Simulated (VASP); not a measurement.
Cu3N (space group Pm-3m): the measured cell of entry 1010167 of the Crystallography Open Database is

```
CELL_PARAMETERS angstrom
      3.80700     0.00000     0.00000
      0.00000     3.80700     0.00000
      0.00000     0.00000     3.80700
ATOMIC_POSITIONS crystal
  Cu 0.50000 0.00000 0.00000
  Cu 0.00000 0.50000 0.00000
  Cu 0.00000 0.00000 0.50000
  N  0.00000 0.00000 0.00000
```

These are PBE GGA with D3 dispersion (Becke-Johnson damping), VASP's PBE PAW potentials (set 64) (plane waves; VASP 6.6.1) values and carry that method's errors. Run with 520 eV cut-off, 7×7×7 Γ-centred mesh, tetrahedra with Blöchl corrections, potentials Cu N.

The calculation is for a static lattice at zero pressure; the measurement, whose temperature isn't given here, holds thermal and zero-point expansion. The entry's conditions were not checked, so it may have been measured under pressure.

Q: How far does the relaxed conventional cell lie from the measured one?

A: 
|  | measured | computed | difference |
|---|---|---|---|
| a (Å) | 3.807 | 3.786 | -0.6 % |
| V (Å³/atom) | 13.79 | 13.57 | -1.7 % |

The structure comes from a measured Cu3N entry (Pm-3m) of the Crystallography Open Database, whose conditions weren't checked. It was relaxed first. Symmetry was kept, so distortions that lower it aren't found.
